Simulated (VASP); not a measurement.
# Sc2TlSb: single point with r2SCAN

The system is Sc2TlSb.

```xyz
8
Lattice="4.7377 3.7749 0.1077 4.7323 -3.7682 -0.0175 -0.0542 -0.0948 -5.7804" Properties=species:S:1:pos:R:3 pbc="T T T"
Sc    3.1952    2.4883   -4.7601
Sc    1.3881    1.0344   -1.5051
Sc    7.7975    0.8713   -1.3447
Sc    5.9281    2.2302   -4.1022
Tl    4.6960   -0.1855    0.0074
Tl    4.7095   -0.2247   -2.7403
Sb    5.0001   -2.1359   -4.2075
Sb    4.8090    1.8736   -1.4934
```

The cell was built by a generator and needn't be a form met in nature.

```json
{
  "Program": "VASP 6.6.1",
  "Task": "single point",
  "Functional": "r2SCAN",
  "Potentials or basis": "VASP PAW PBE potentials, release 64 (Sc_sv, Tl_d, Sb)",
  "Cutoff": "520 eV",
  "k mesh": "3 × 3 × 3",
  "Occupations": "methfessel-paxton, width 0.1 eV",
  "Spin": "no spin polarisation"
}
```

```
Pressure               : 10.0 GPa
Largest force          : 9.588 eV/Å
Band gap on the k mesh : none (metal or under the smearing width)
```

Forces on the atoms (eV/Å):
```
Sc  -1.063  0.008  0.482
Sc   1.135 -0.430  0.484
Sc  -0.556  0.312 -0.536
Sc   1.767  0.454 -0.559
Tl  -0.999  0.735  0.008
Tl  -1.103 -0.367 -0.370
Sb   0.953 -9.525 -0.556
Sb  -0.132  8.812  1.047
```

Stress tensor (GPa, compression positive):
```
-4.82 -1.70  0.64
-1.70 17.91 -0.16
 0.64 -0.16 16.78
```

Levels at points of the mesh, in eV from the Fermi level:
```
           k point  band 36  band 37  band 38  band 39  band 40  band 41  band 42  band 43  band 44  band 45
(0.00, 0.00, 0.00)    -2.05    -1.50    -1.44    -0.48    -0.02     0.11     0.45     0.55     0.71     1.09
```

It took 6.7 min on 1 thread of Intel(R) Xeon(R) 6975P-C (Granite Rapids) (shared host), peak memory 0.42 GiB.

Caveat: the k mesh is coarse (spacing up to 0.36 Å⁻¹), so the values aren't converged; the PAW data sets were made with another functional, which shifts forces and pressure a little. The run has no spin-orbit coupling, so splittings on Sb, Tl are missing.
